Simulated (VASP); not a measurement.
Here is the system:

```yaml
crystal:
  lattice:
    - [1.26269, -2.18705, 0.00000]
    - [1.26269, 2.18705, 0.00000]
    - [0.00000, 0.00000, 4.17824]
  atoms:
    - { symbol: B, position: [0.66667, 0.33333, 0.50030] }
    - { symbol: B, position: [0.33333, 0.66667, 0.00030] }
    - { symbol: N, position: [0.66667, 0.33333, 0.87470] }
    - { symbol: N, position: [0.33333, 0.66667, 0.37470] }
```

All values below come from LDA (Ceperley-Alder, Perdew-Zunger), VASP's LDA PAW potentials (set 64) (plane waves; VASP). Run with 600 eV cut-off, 18×18×8 Γ-centred mesh, Gaussian smearing of 0.050 eV, potentials B N.

Each row applies one change to this cell, which was relaxed at other settings and keeps the small stress of the first row; at a fixed cut-off the stress holds a Pulay part, so it need not integrate to ΔE exactly. Stress is in GPa, positive when the cell is compressed; gaps are those on the k-mesh, and 0.00 means metallic.

```json
[
 {"change": "none", "ΔE (meV/atom)": "0.0", "σxx": "-0.31", "σyy": "-0.31", "σzz": "-0.22", "largest shear component, with its sign (GPa)": "0.00", "gap (eV)": "4.91"},
 {"change": "isotropic strain of +0.5 % with the ions relaxed", "ΔE (meV/atom)": "1.5", "σxx": "-6.12", "σyy": "-6.12", "σzz": "-6.14", "largest shear component, with its sign (GPa)": "0.00", "gap (eV)": "4.94"},
 {"change": "isotropic strain of -0.5 % with the ions relaxed", "ΔE (meV/atom)": "1.7", "σxx": "5.86", "σyy": "5.86", "σzz": "6.08", "largest shear component, with its sign (GPa)": "0.00", "gap (eV)": "4.88"},
 {"change": "isotropic strain of +1.0 % with the ions relaxed", "ΔE (meV/atom)": "6.2", "σxx": "-11.60", "σyy": "-11.60", "σzz": "-11.70", "largest shear component, with its sign (GPa)": "0.00", "gap (eV)": "4.97"},
 {"change": "isotropic strain of -1.0 % with the ions relaxed", "ΔE (meV/atom)": "(withheld)", "σxx": "(withheld)", "σyy": "(withheld)", "σzz": "(withheld)", "largest shear component, with its sign (GPa)": "(withheld)", "gap (eV)": "(withheld)"},
 {"change": "isotropic strain of +1.5 % with the ions relaxed", "ΔE (meV/atom)": "13.9", "σxx": "-16.76", "σyy": "-16.76", "σzz": "-16.92", "largest shear component, with its sign (GPa)": "0.00", "gap (eV)": "5.00"},
 {"change": "isotropic strain of -1.5 % with the ions relaxed", "ΔE (meV/atom)": "15.6", "σxx": "19.33", "σyy": "19.33", "σzz": "19.89", "largest shear component, with its sign (GPa)": "0.00", "gap (eV)": "4.81"},
 {"change": "isotropic strain of +2.0 % with the ions relaxed", "ΔE (meV/atom)": "24.4", "σxx": "-21.62", "σyy": "-21.62", "σzz": "-21.82", "largest shear component, with its sign (GPa)": "0.00", "gap (eV)": "5.03"},
 {"change": "isotropic strain of -2.0 % with the ions relaxed", "ΔE (meV/atom)": "27.9", "σxx": "26.67", "σyy": "26.67", "σzz": "27.44", "largest shear component, with its sign (GPa)": "0.00", "gap (eV)": "4.77"},
 {"change": "isotropic strain of +2.5 % with the ions relaxed", "ΔE (meV/atom)": "37.8", "σxx": "-26.18", "σyy": "-26.18", "σzz": "-26.40", "largest shear component, with its sign (GPa)": "0.00", "gap (eV)": "5.06"},
 {"change": "isotropic strain of -2.5 % with the ions relaxed", "ΔE (meV/atom)": "44.1", "σxx": "34.43", "σyy": "34.43", "σzz": "35.45", "largest shear component, with its sign (GPa)": "0.00", "gap (eV)": "4.73"},
 {"change": "isotropic strain of +3.0 % with the ions relaxed", "ΔE (meV/atom)": "53.8", "σxx": "-30.47", "σyy": "-30.47", "σzz": "-30.69", "largest shear component, with its sign (GPa)": "0.00", "gap (eV)": "5.08"},
 {"change": "isotropic strain of -3.0 % with the ions relaxed", "ΔE (meV/atom)": "(withheld)", "σxx": "(withheld)", "σyy": "(withheld)", "σzz": "(withheld)", "largest shear component, with its sign (GPa)": "(withheld)", "gap (eV)": "(withheld)"}
]
```

### Question
Fill in the missing entries.

### Answer

- isotropic strain of -3.0 % with the ions relaxed, ΔE (meV/atom): 64.2
- isotropic strain of -3.0 % with the ions relaxed, σxx: 42.65
- isotropic strain of -3.0 % with the ions relaxed, σyy: 42.65
- isotropic strain of -3.0 % with the ions relaxed, σzz: 43.94
- isotropic strain of -3.0 % with the ions relaxed, largest shear component, with its sign (GPa): 0.00
- isotropic strain of -3.0 % with the ions relaxed, gap (eV): 4.69
- isotropic strain of -1.0 % with the ions relaxed, ΔE (meV/atom): 6.9
- isotropic strain of -1.0 % with the ions relaxed, σxx: 12.40
- isotropic strain of -1.0 % with the ions relaxed, σyy: 12.40
- isotropic strain of -1.0 % with the ions relaxed, σzz: 12.78
- isotropic strain of -1.0 % with the ions relaxed, largest shear component, with its sign (GPa): 0.00
- isotropic strain of -1.0 % with the ions relaxed, gap (eV): 4.84

Failed runs are left out, and for metals the shear rows, which the mesh's noise covers.

The compound is BN in the wurtzite structure, a metastable high-pressure form.
